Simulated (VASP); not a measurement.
Method: HSE06 screened hybrid, VASP's PBE PAW potentials (set 64) (plane waves; VASP).

VASP input:

File KPOINTS:
```
Automatic mesh
0
Gamma
1 1 1
0 0 0
```

File POSCAR:
```
La36O53
24.634690
  0.4798457829   0.0000000000   0.0000000000
 -0.2399228914   0.4155585966   0.0000000000
  0.0000000000   0.0000000000   0.4999999927
La O
36 53
direct
  0.2220767775   0.1102946215   0.3767494833
  0.1107682765   0.2213974434   0.1224356805
  0.2221776419   0.1110269178   0.8758195396
  0.1114253130   0.2222854420   0.6244420315
  0.2126938454   0.4395089074   0.3775204354
  0.1108761061   0.5562684926   0.1225576862
  0.2221215786   0.4445614396   0.8759922624
  0.1110512846   0.5557174434   0.6242556621
  0.2218721817   0.7776668385   0.3768523558
  0.1110633437   0.8889416868   0.1233600020
  0.2222922345   0.7777459484   0.8758548691
  0.1110580588   0.8887991722   0.6239719637
  0.5556077613   0.1106467379   0.3764868267
  0.4438076265   0.2211337178   0.1229755535
  0.5556937602   0.1111732160   0.8761039294
  0.4440139020   0.2222126891   0.6244090941
  0.5606390224   0.4392852637   0.3789264625
  0.4447550933   0.5547224360   0.1150237348
  0.5557397173   0.4443196351   0.8755773755
  0.4440470385   0.5545959388   0.6248411468
  0.5580966860   0.7845629991   0.3786249087
  0.4440303738   0.8886945002   0.1229194105
  0.5555146671   0.7778720618   0.8758785706
  0.4443525179   0.8891836565   0.6245484442
  0.8878700295   0.1100927508   0.3765048630
  0.7778143953   0.2223037216   0.1233253253
  0.8887860649   0.1111065806   0.8760639224
  0.7778027190   0.2221038100   0.6246362491
  0.8891422637   0.4444856916   0.3765016321
  0.7785019909   0.5559182359   0.1230104637
  0.8888200490   0.4442864652   0.8760759899
  0.7782686003   0.5562349708   0.6244679690
  0.8888225370   0.7781663807   0.3769097267
  0.7780623691   0.8888585561   0.1233782415
  0.8889245863   0.7778648377   0.8758367486
  0.7778146698   0.8885980262   0.6242026439
  0.2222213574   0.1111907460   0.1773001112
  0.1117539124   0.2235402721   0.3230747247
  0.9999611978   0.0002005278   0.0006527114
  0.2222504958   0.1111513622   0.6768078236
  0.1111428393   0.2221501736   0.8231688150
  0.0001707067   0.0002336793   0.4992678584
  0.2266289724   0.4468418817   0.1793228540
  0.1114804710   0.5543038443   0.3230053980
  0.0001530989   0.3333480723   0.0004732198
  0.2218721360   0.4445396232   0.6769227795
  0.1110209347   0.5556419374   0.8231251214
  0.0019340408   0.3342325492   0.4980739839
  0.2223263182   0.7779229762   0.1772337761
  0.1112866653   0.8892369348   0.3228450344
  0.9997399442   0.6664193064   0.0006691373
  0.2223557744   0.7776698862   0.6767476141
  0.1111602859   0.8888906849   0.8231043496
  0.9999797719   0.6665099124   0.4993803853
  0.5551039853   0.1107813204   0.1774077980
  0.4451513752   0.2232373919   0.3235213210
  0.3335635503   0.0001389981   0.0006461599
  0.5560169744   0.1113262230   0.6766950181
  0.4443628038   0.2220832242   0.8231203465
  0.3334262126   0.0001297917   0.4992877345
  0.5529331834   0.4462186721   0.1821297044
  0.3342004106   0.3344334445   0.0012171161
  0.5560243517   0.4444654391   0.6769233720
  0.4444427752   0.5555049855   0.8232383496
  0.3359912400   0.3375114729   0.4994017558
  0.5522947694   0.7716226658   0.1799699172
  0.4456815292   0.8877761640   0.3233016241
  0.3337045480   0.6663909942   0.0005716323
  0.5554329993   0.7780556452   0.6765266664
  0.4443833849   0.8889893959   0.8231103606
  0.3342792003   0.6655985199   0.4954109711
  0.8891591925   0.1109432151   0.1774184763
  0.7777923434   0.2222177264   0.3233505252
  0.6664814499   0.9996993293   0.0006212044
  0.8887604305   0.1115325936   0.6767052943
  0.7777244954   0.2222326679   0.8228757307
  0.6654886545   0.9980747964   0.4984584257
  0.8889565059   0.4448754868   0.1773412792
  0.7767031567   0.5547010807   0.3231102705
  0.6663823166   0.3336685937   0.0007411675
  0.8886947002   0.4439585133   0.6766526402
  0.7779339668   0.5556314363   0.8231431347
  0.6657500987   0.3343315094   0.4980344743
  0.8887811541   0.7776333168   0.1770923374
  0.7748605958   0.8876265166   0.3233159323
  0.6654279069   0.6655246245   0.0012925205
  0.8890142547   0.7777945755   0.6770129775
  0.7778207152   0.8888650400   0.8232371446
  0.6668037625   0.6677040266   0.4978497153
```

### INCAR
```
# general
SYSTEM  =La36O53
PREC    =Normal
ENCUT   =400
LREAL   =Auto
LASPH   =.TRUE.
ISYM    =0
NELECT  =713.0

# electronic loop
EDIFF   =1E-5
NELM    =50
NELMIN  =4
ALGO    =Normal
LMAXMIX =6

# smearing
ISMEAR  =0
SIGMA   =0.05

# functional
GGA     =PE
LHFCALC =.TRUE.
AEXX    =0.25
HFSCREEN=0.2
PRECFOCK=Fast

# spin
ISPIN   =2
NUPDOWN =1

# ions
ISIF    =0

# output
LWAVE   =.FALSE.
LCHARG  =.FALSE.
LORBIT  =10
```

POTCAR, in this order: La O (PBE.64 set). Program: vasp_gam. Read from the step before: WAVECAR. The INCAR's line for the spin-polarised start is left out here.

Output

**OSZICAR**
```
       N       E                     dE             d eps       ncg     rms          rms(c)
DAV:   1    -0.878130317403E+03   -0.87813E+03   -0.51304E+01  2800   0.269E+01    0.429E+00
DAV:   2    -0.878020048164E+03    0.11027E+00   -0.31451E+00  2952   0.567E+00    0.280E+00
DAV:   3    -0.877722234199E+03    0.29781E+00   -0.14834E+00  3096   0.320E+00    0.182E+00
DAV:   4    -0.877741889179E+03   -0.19655E-01   -0.31017E-01  3232   0.137E+00    0.134E+00
DAV:   5    -0.877729865235E+03    0.12024E-01   -0.64269E-02  3296   0.689E-01    0.626E-01
DAV:   6    -0.877729855295E+03    0.99395E-05   -0.17081E-02  3216   0.330E-01    0.348E-01
DAV:   7    -0.877729468045E+03    0.38725E-03   -0.41560E-03  3360   0.195E-01    0.238E-01
DAV:   8    -0.877729442974E+03    0.25071E-04   -0.15697E-03  3408   0.109E-01    0.161E-01
DAV:   9    -0.877729451410E+03   -0.84362E-05   -0.41299E-04  3080   0.670E-02    0.102E-01
DAV:  10    -0.877729460895E+03   -0.94855E-05   -0.10253E-04  1952   0.350E-02    0.640E-02
DAV:  11    -0.877729473509E+03   -0.12614E-04   -0.50858E-05  1768   0.250E-02    0.392E-02
DAV:  12    -0.877729483004E+03   -0.94949E-05   -0.13206E-05  1288   0.201E-02
   1 F= -.87772948E+03 E0= -.87772948E+03  d E =-.140366E-13  mag=     1.0000
```

OUTCAR:
```
------------------------ aborting loop because EDIFF is reached ----------------------------------------
  volume of cell :     1490.55
      direct lattice vectors                 reciprocal lattice vectors
    11.820852110  0.000000000  0.000000000     0.084596270  0.048841684  0.000000000
    -5.910426055 10.237157204  0.000000000     0.000000000  0.097683369  0.000000000
     0.000000000  0.000000000 12.317344821     0.000000000  0.000000000  0.081186328
 POSITION                                       TOTAL-FORCE (eV/Angst)
 -----------------------------------------------------------------------------------
      1.97325      1.12910      4.64055        -0.035713      0.014431     -0.224936
      0.00082      2.26648      1.50808         0.039941      0.093731      0.307007
      1.97011      1.13660     10.78777         0.007366     -0.070076     -0.061892
      0.00334      2.27557      7.69147        -0.024795     -0.059551      0.106971
     -0.08346      4.49932      4.65005        -0.035939     -0.007039     -0.012851
     -1.97713      5.69461      1.50959         0.109423     -0.027995      0.271558
     -0.00188      4.55105     10.78990        -0.110024     -0.053633     -0.189673
     -1.97181      5.68897      7.68917        -0.055251      0.020517      0.131038
     -1.97362      7.96110      4.64182         0.037475     -0.002349     -0.222351
     -3.94116      9.10024      1.51947         0.001826     -0.000707      0.181883
     -1.96913      7.96191     10.78821        -0.055382      0.034873     -0.064257
     -3.94038      9.09878      7.68568         0.012224      0.007725      0.059159
      5.91379      1.13271      4.63732        -0.034727     -0.024209     -0.201400
      3.93919      2.26378      1.51473        -0.036561      0.123059      0.283601
      5.91169      1.13810     10.79127        -0.018737     -0.010700     -0.054456
      3.93525      2.27483      7.69106         0.026156     -0.065480      0.119410
      4.03087      4.49703      4.66737         0.025253     -0.019502     -0.081236
      1.97874      5.67878      1.41679        -0.021313     -0.005505     -0.199434
      3.94320      4.54857     10.78479         0.108721     -0.054443     -0.151310
      1.97112      5.67749      7.69638        -0.009668      0.040537     -0.128286
      1.96008      8.03169      4.66365         0.029037      0.136095     -0.060340
     -0.00375      9.09771      1.51404         0.055686     -0.080881      0.263655
      1.96910      7.96320     10.78850        -0.005734      0.111350     -0.206338
     -0.00283      9.10271      7.69278        -0.023921      0.021920      0.100553
      9.84469      1.12704      4.63754         0.075412      0.054482     -0.212516
      7.88052      2.27576      1.51904        -0.000345     -0.003892      0.218470
      9.84952      1.13742     10.79078         0.011634     -0.007474     -0.061456
      7.88156      2.27371      7.69386        -0.004007      0.003208      0.127606
      7.88332      4.55027      4.63750        -0.020266      0.019698     -0.210410
      5.91684      5.69102      1.51516        -0.130368     -0.022839      0.273198
      7.88069      4.54823     10.79093        -0.000581      0.018773     -0.062732
      5.91221      5.69426      7.69179         0.063146      0.015724      0.116478
      5.90734      7.96621      4.64253         0.005787     -0.042260     -0.222455
      3.94383      9.09938      1.51969        -0.067501     -0.096810      0.231706
      5.91033      7.96312     10.78798         0.063320      0.027884     -0.042513
      3.94244      9.09672      7.68852         0.016159      0.017483      0.129338
      1.96966      1.13828      2.18387         0.009628      0.027370     -0.039186
     -0.00019      2.28842      3.97942        -0.071502     -0.130503      0.021517
     11.81921      0.00205      0.00804        -0.027402      0.019740     -0.011950
      1.97024      1.13787      8.33648        -0.001012      0.040205     -0.031907
      0.00080      2.27419     10.13925         0.011339      0.023822      0.004008
      0.00064      0.00239      6.14965        -0.023354     -0.015554      0.020977
      0.03792      4.57439      2.20878         0.148594      0.080327      0.161003
     -1.95838      5.67450      3.97857        -0.150973      0.022752     -0.014245
     -1.96842      3.41254      0.00583         0.041441      0.018207     -0.003497
     -0.00470      4.55082      8.33789        -0.013127      0.003749      0.013996
     -1.97172      5.68819     10.13872         0.005110     -0.011292      0.000367
     -1.95259      3.42159      6.13495         0.106344      0.061731     -0.063879
     -1.96977      7.96372      2.18305         0.040820     -0.031934     -0.020775
     -3.94027      9.10326      3.97659        -0.007872     -0.023274      0.058449
      7.87896      6.82224      0.00824         0.006212     -0.029948     -0.006318
     -1.96793      7.96113      8.33573         0.035717     -0.030491     -0.039949
     -3.93971      9.09971     10.13846        -0.000316      0.001028     -0.009751
      7.88126      6.82317      6.15104         0.005691      0.002286      0.032727
      5.90704      1.13409      2.18519        -0.005773     -0.032236     -0.022043
      3.94264      2.28532      3.98492         0.077230     -0.122733      0.023251
      3.94218      0.00142      0.00796         0.020193      0.020586     -0.009561
      5.91461      1.13966      8.33509         0.001329      0.012673     -0.048486
      3.94014      2.27350     10.13866        -0.002934      0.015837     -0.011058
      3.94061      0.00133      6.14990        -0.000118     -0.003297      0.028440
      3.89880      4.56801      2.24335        -0.148316      0.105051      0.052431
      1.97389      3.42365      0.01499         0.004884      0.035505     -0.066754
      3.94570      4.55006      8.33790         0.012897     -0.002494      0.000049
      1.97042      5.68679     10.14011         0.005195     -0.014081      0.084625
      1.97687      3.45516      6.15130        -0.004819      0.061626     -0.087080
      1.96798      7.89922      2.21675        -0.005735     -0.125528      0.155778
      0.02120      9.08830      3.98222        -0.116933      0.140278     -0.016890
      0.00602      6.82195      0.00704         0.033668     -0.019246     -0.069308
      1.96705      7.96508      8.33301        -0.000679     -0.008208      0.012325
     -0.00132      9.10072     10.13853         0.014800      0.002484      0.003470
      0.01749      6.81384      6.10215         0.113302     -0.070824      0.019556
      9.85490      1.13574      2.18532        -0.001136     -0.040235     -0.018867
      7.88077      2.27488      3.98282        -0.003493     -0.009480      0.052914
      1.96973     10.23408      0.00765         0.007846     -0.062205      0.008620
      9.84670      1.14178      8.33521        -0.001645     -0.001012     -0.053412
      7.87988      2.27503     10.13564        -0.008155      0.001611      0.001971
      1.96760     10.21745      6.13968         0.013586     -0.103819     -0.076056
      7.87882      4.55426      2.18437         0.031709      0.012390     -0.033104
      5.90277      5.67856      3.97986         0.130393      0.012904      0.037243
      5.90508      3.41582      0.00913        -0.043100      0.019715     -0.001966
      7.88114      4.54487      8.33456         0.009097     -0.001409     -0.054854
      5.91182      5.68809     10.13894        -0.006939     -0.002267     -0.008354
      5.89369      3.42260      6.13446        -0.108736      0.061880     -0.072821
      5.91001      7.96075      2.18131        -0.051717      0.009153     -0.004741
      3.91326      9.08677      3.98239         0.113594      0.132119     -0.019366
      3.93239      6.81308      0.01592        -0.041887     -0.024916     -0.064676
      5.91181      7.96241      8.33900        -0.031506     -0.010368     -0.024900
      3.94093      9.09945     10.14010        -0.015564     -0.020683     -0.005306
      3.93577      6.83539      6.13219        -0.103608     -0.103139     -0.033446
 -----------------------------------------------------------------------------------
    total drift:                               -0.005568      0.013772      0.075305
  FREE ENERGIE OF THE ION-ELECTRON SYSTEM (eV)
  ---------------------------------------------------
  free  energy   TOTEN  =      -877.7294830043 eV

  energy  without entropy=     -877.7294830043  energy(sigma->0) =     -877.72948300

  exchange ACFDT corr.  =         0.00000000  see jH, gK, PRB 81, 115126

 total charge

# of ion       s       p       d       f       tot
...
```
(Selected blocks of OUTCAR.)

**OUTCAR**
```
 val. band max:        7.7422131121   @ k =   0.0000   0.0000   0.0000

 cond. band min:       9.6445145529   @ k =   0.0000   0.0000   0.0000


 Fermi energy:         8.0120733068

 spin component 1

 k-point     1 :       0.0000    0.0000    0.0000
  band No.  band energies     occupation
      1     -26.9368      1.00000
      2     -26.8626      1.00000
      3     -26.8590      1.00000
      4     -26.8391      1.00000
      5     -26.7984      1.00000
      6     -26.7582      1.00000
      7     -26.7407      1.00000
      8     -26.7388      1.00000
      9     -26.7375      1.00000
     10     -26.7202      1.00000
     11     -26.7165      1.00000
     12     -26.7103      1.00000
     13     -26.6866      1.00000
     14     -26.6830      1.00000
     15     -26.6816      1.00000
     16     -26.6737      1.00000
     17     -26.6702      1.00000
     18     -26.6618      1.00000
     19     -26.6467      1.00000
     20     -26.6450      1.00000
     21     -26.6439      1.00000
     22     -26.6382      1.00000
     23     -26.6265      1.00000
     24     -26.6253      1.00000
     25     -26.6235      1.00000
     26     -26.6165      1.00000
     27     -26.6125      1.00000
     28     -26.6013      1.00000
     29     -26.5985      1.00000
     30     -26.5924      1.00000
     31     -26.5906      1.00000
     32     -26.5879      1.00000
     33     -26.5871      1.00000
     34     -26.5860      1.00000
     35     -26.5748      1.00000
     36     -26.5458      1.00000
     37     -14.0263      1.00000
     38     -13.9756      1.00000
     39     -13.9676      1.00000
     40     -13.9539      1.00000
     41     -13.9279      1.00000
     42     -13.9238      1.00000
     43     -13.9222      1.00000
     44     -13.8959      1.00000
     45     -13.8911      1.00000
     46     -13.8852      1.00000
     47     -13.8831      1.00000
     48     -13.8296      1.00000
     49     -13.8259      1.00000
...
```

This is a single-point run with the ions held fixed, so forces of up to 0.32 eV/Å remain.  The cell is charged, with a uniform compensating background. The supercell is sampled at Γ alone, which is coarse: total energies, pressure and levels can be off, energies of defects by several tenths of an eV. The run has a spin-polarised start.

The cell is a supercell of hexagonal La2O3 (P-3m1) with one oxygen atom removed (vac_O2, a vacancy on one of the oxygen sites, not a missing O2 molecule), charge +1. The "val. band max" in the output is the vacancy's singly filled level, not the host's valence band edge. The "cond. band min" is the same vacancy's empty spin-down level, not the host's conduction band edge, so the difference of the two isn't the host's gap. The cell's shape comes from a PBE relaxation.
